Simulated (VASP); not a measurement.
Input for VASP

### KPOINTS
```
Automatic mesh
0
Gamma
6 6 6
0 0 0
```

INCAR:
```
SYSTEM = HgS
PREC = Accurate
ENCUT = 400
EDIFF = 1E-6
NELM = 100
ALGO = Normal
LREAL = .FALSE.
LASPH = .TRUE.
ISMEAR = 1
SIGMA = 0.2
GGA = PE
LMAXMIX = 6
LWAVE = .FALSE.
LCHARG = .FALSE.
ISIF = 2
```

### POSCAR
```
HgS
1
    0.0000000000     2.9250000000     2.9250000000
    2.9250000000     0.0000000000     2.9250000000
    2.9250000000     2.9250000000     0.0000000000
Hg S
1 1
Direct
  0.0000000000   0.0000000000   0.0000000000
  0.2500000000   0.2500000000   0.2500000000
```

POTCAR, in this order: Hg S (PBE.64 set). Program: vasp_std.

Task: One choice in this input is risky. Which, and does it do harm here?

Result: The risk: Methfessel-Paxton smearing was used on a material with a gap. Here it does no harm: the run (PBE GGA, plane waves, VASP's PBE PAW potentials (set 64)) converges to the same energy and pressure as with the safe setting.
### OSZICAR
```
       N       E                     dE             d eps       ncg     rms          rms(c)
DAV:   1     0.965761743711E+02    0.96576E+02   -0.76572E+03   440   0.101E+03
DAV:   2    -0.112554642147E+01   -0.97702E+02   -0.92834E+02   486   0.263E+02
DAV:   3    -0.491876115514E+01   -0.37932E+01   -0.37840E+01   486   0.529E+01
DAV:   4    -0.494681423832E+01   -0.28053E-01   -0.28049E-01   461   0.476E+00
DAV:   5    -0.494723811851E+01   -0.42388E-03   -0.42387E-03   496   0.577E-01    0.111E+01
DAV:   6    -0.450517582135E+01    0.44206E+00   -0.93445E-01   619   0.150E+01    0.834E+00
DAV:   7    -0.449728684111E+01    0.78890E-02   -0.19801E-01   421   0.369E+00    0.369E+00
DAV:   8    -0.449528496315E+01    0.20019E-02   -0.23207E-02   461   0.228E+00    0.316E-01
DAV:   9    -0.449492938869E+01    0.35557E-03   -0.35554E-03   466   0.104E+00    0.118E-01
DAV:  10    -0.449492835255E+01    0.10361E-05   -0.29701E-04   446   0.253E-01    0.657E-02
DAV:  11    -0.449493395615E+01   -0.56036E-05   -0.29353E-05   476   0.456E-02    0.682E-02
DAV:  12    -0.449493675517E+01   -0.27990E-05   -0.12010E-05   426   0.312E-02    0.472E-02
DAV:  13    -0.449495814517E+01   -0.21390E-04   -0.32652E-05   416   0.570E-02    0.921E-02
DAV:  14    -0.449495484283E+01    0.33023E-05   -0.26274E-06   476   0.129E-02    0.553E-02
DAV:  15    -0.449495259534E+01    0.22475E-05   -0.34685E-06   416   0.118E-02    0.101E-02
DAV:  16    -0.449495239653E+01    0.19881E-06   -0.14384E-06   274   0.806E-03
   1 F= -.44949524E+01 E0= -.44954335E+01  d E =0.144332E-02
```

The compound is HgS in the zinc blende structure, metacinnabar; cinnabar is the stable form. The cell was not relaxed at this level.
